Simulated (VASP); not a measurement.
A cell of NbC (rock salt) near equilibrium:

```yaml
crystal:
  lattice:
    - [0.00000, 2.24131, 2.24131]
    - [2.24131, 0.00000, 2.24131]
    - [2.24131, 2.24131, 0.00000]
  atoms:
    - { symbol: Nb, position: [0.00000, 0.00000, 0.00000] }
    - { symbol: C, position: [0.50000, 0.50000, 0.50000] }
```

Level of theory: PBE GGA, VASP's PBE PAW potentials (set 64) (plane waves; VASP).

| run | ΔE (meV/atom) | σxx | σyy | σzz | largest shear component, with its sign (GPa) |
|---|---|---|---|---|---|
| as it is | 0.0 | -0.09 | -0.09 | -0.09 | 0.00 |
| after one change | 76.0 | -8.43 | -24.60 | -24.60 | 0.00 |
Stress is in GPa, positive when the cell is compressed.

Problem. Name the change that produced these shifts.
A. biaxial strain of +4.0 % in the xy plane
B. biaxial strain of -0.5 % in the yz plane
C. biaxial strain of +4.0 % in the yz plane
D. uniaxial strain of -3.0 % along y

Solution. C, biaxial strain of +4.0 % in the yz plane

The compound is NbC in the rock salt structure. The electron count is odd and the run is not spin-polarised, which forces a metal.
